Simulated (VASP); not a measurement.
Output of a VASP run:

OSZICAR:
```
       N       E                     dE             d eps       ncg     rms          rms(c)
DAV:   1     0.442879116432E+02    0.44288E+02   -0.73861E+03   840   0.109E+03
DAV:   2    -0.193638815029E+02   -0.63652E+02   -0.58486E+02  1156   0.219E+02
DAV:   3    -0.218297079933E+02   -0.24658E+01   -0.24491E+01  1072   0.388E+01
DAV:   4    -0.218998796225E+02   -0.70172E-01   -0.70143E-01  1120   0.591E+00
DAV:   5    -0.219008842111E+02   -0.10046E-02   -0.10045E-02  1036   0.625E-01    0.309E+01
RMM:   6    -0.182937683353E+02    0.36071E+01   -0.12956E+01   855   0.186E+01    0.307E+01
RMM:   7    -0.182133795700E+02    0.80389E-01   -0.13293E+00   914   0.801E+00    0.227E+01
RMM:   8    -0.182308311107E+02   -0.17452E-01   -0.62373E-01   952   0.502E+00    0.619E+00
RMM:   9    -0.182303455566E+02    0.48555E-03   -0.14948E-01   973   0.227E+00    0.165E+00
RMM:  10    -0.182350123779E+02   -0.46668E-02   -0.46820E-02  1119   0.850E-01    0.176E+00
RMM:  11    -0.182386861883E+02   -0.36738E-02   -0.14511E-02  1121   0.457E-01    0.955E-01
RMM:  12    -0.182447161051E+02   -0.60299E-02   -0.87001E-03  1050   0.510E-01    0.162E+00
RMM:  13    -0.182494273560E+02   -0.47113E-02   -0.53707E-03  1065   0.378E-01    0.194E+00
RMM:  14    -0.182576895667E+02   -0.82622E-02   -0.46503E-03  1087   0.445E-01    0.239E+00
RMM:  15    -0.182504183717E+02    0.72712E-02   -0.15517E-03   909   0.340E-01    0.204E+00
RMM:  16    -0.182523859164E+02   -0.19675E-02   -0.34114E-04  1014   0.115E-01    0.213E+00
RMM:  17    -0.182358315715E+02    0.16554E-01   -0.26162E-02  1298   0.118E+00    0.750E-01
RMM:  18    -0.182339239803E+02    0.19076E-02   -0.11312E-02  1274   0.690E-01    0.460E-01
RMM:  19    -0.182340943644E+02   -0.17038E-03   -0.15781E-03  1019   0.151E-01    0.314E-01
RMM:  20    -0.182340545990E+02    0.39765E-04   -0.17799E-04   883   0.709E-02    0.169E-01
RMM:  21    -0.182340433750E+02    0.11224E-04   -0.15839E-04   915   0.985E-02    0.318E-02
RMM:  22    -0.182340425371E+02    0.83787E-06   -0.20887E-05   646   0.351E-02
   1 F= -.18234043E+02 E0= -.18234042E+02  d E =-.182340E+02
```

File OUTCAR:
```
------------------------ aborting loop because EDIFF is reached ----------------------------------------
  FORCE on cell =-STRESS in cart. coord.  units (eV):
  Direction    XX          YY          ZZ          XY          YZ          ZX
  --------------------------------------------------------------------------------------
  Total       -0.3925156     -0.3925156     -0.3925156      0.0000000      0.0000000      0.0000000
  in kB      -21.3416158    -21.3416158    -21.3416158      0.0000000      0.0000000      0.0000000
  external PRESSURE =     -21.3416158 kB  Pullay stress =       0.0000000 kB
  volume of cell :       29.47
      direct lattice vectors                 reciprocal lattice vectors
     0.000000000  2.451527294  2.451527294    -0.203954490  0.203954490  0.203954490
     2.451527294  0.000000000  2.451527294     0.203954490 -0.203954490  0.203954490
     2.451527294  2.451527294  0.000000000     0.203954490  0.203954490 -0.203954490
 POSITION                                       TOTAL-FORCE (eV/Angst)
 -----------------------------------------------------------------------------------
      0.00000      0.00000      0.00000         0.000000      0.000000      0.000000
      2.45153      2.45153      2.45153         0.000000      0.000000      0.000000
 -----------------------------------------------------------------------------------
    total drift:                               -0.000000      0.000000      0.000000
  FREE ENERGIE OF THE ION-ELECTRON SYSTEM (eV)
  ---------------------------------------------------
  free  energy   TOTEN  =       -18.2340425371 eV

  energy  without entropy=      -18.2340422209  energy(sigma->0) =      -18.23404238

 reached required accuracy - stopping structural energy minimisation
```
(Selected blocks of OUTCAR.)

**POSCAR**
```
YN
1
    0.0000000000     2.4515272944     2.4515272944
    2.4515272944     0.0000000000     2.4515272944
    2.4515272944     2.4515272944     0.0000000000
Y N
1 1
Direct
  0.0000000000   0.0000000000   0.0000000000
  0.5000000000   0.5000000000   0.5000000000
```

Problem. Write an INCAR and KPOINTS that could have produced this output.

Solution. One answer among several that fit: the input of the run itself, PBE GGA, plane waves, VASP's PBE PAW potentials (set 64).

INCAR:
```
LCHARG=.FALSE.
SYSTEM=YN
NELMIN=4
GGA=PE   ! PBE
LREAL=.FALSE.
SIGMA=0.05
NELM=100
ISIF=2   ! forces and stress, cell fixed
ENCUT=400
EDIFFG=-0.03   ! ionic stop
LWAVE=.FALSE.
LMAXMIX=4
NSW=20   ! most ionic steps
EDIFF=1E-5
IBRION=2   ! conjugate gradients
PREC=Normal
ISMEAR=0   ! Gaussian
LASPH=.TRUE.   ! aspherical one-centre terms
ALGO=Fast
```

KPOINTS:
```
Automatic
0
G
 9 9 9
0 0 0
```

POTCAR, in this order: Y_sv N (PBE.64 set). Program: vasp_std.

At this cut-off the stress carries a Pulay error, which pulls relaxed volumes low.

The structure comes from a computed database's YN entry (Fm-3m); how it stands against other phases isn't given here. It was relaxed first.
